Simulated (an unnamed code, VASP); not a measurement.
One calculation of SiTe2, two programs

```
CELL_PARAMETERS angstrom
3.75082 0.00000 0.00000
-1.87541 3.24831 0.00000
0.00000 0.00000 32.00000
ATOMIC_POSITIONS crystal
Si 0.00000 0.00000 0.50000
Te 0.33333 0.66667 0.55078
Te 0.66667 0.33333 0.44922
```

Alike in both runs: task single point; functional PBE; dispersion D3(BJ); k mesh 15 × 15 × 1; occupations gaussian, width 0.1 eV; no spin polarisation.

```csv
,VASP,unnamed code
version,VASP 6.6.1,unnamed code
potentials or method,"VASP PAW PBE potentials, release 64 (Si, Te)","scalar-relativistic, plane waves, PAW"
plane-wave cutoff (eV),520,420
valence electrons in the cell,16,36
```

VASP gave:

```
gap on the k mesh at the Fermi level (eV)  : none
rms of the force components (eV/Å)         : 0.011
dispersion energy (meV/atom)               : -314.8
work function, face that differs most (eV) : 4.75
```

Estimate the unnamed code's values.

gap on the k mesh at the Fermi level (eV): none; rms of the force components (eV/Å): 0.001; dispersion energy (meV/atom): -314.7; work function, face that differs most (eV): 4.79.

Atom by atom the forces differ by 0.010 eV/Å (rms over components). A gap of «none» marks a metal or a gap that the smearing closes. The two sets of potentials don't hold the same shells in valence.

Spin-orbit coupling is left out, which matters for the levels of Te.
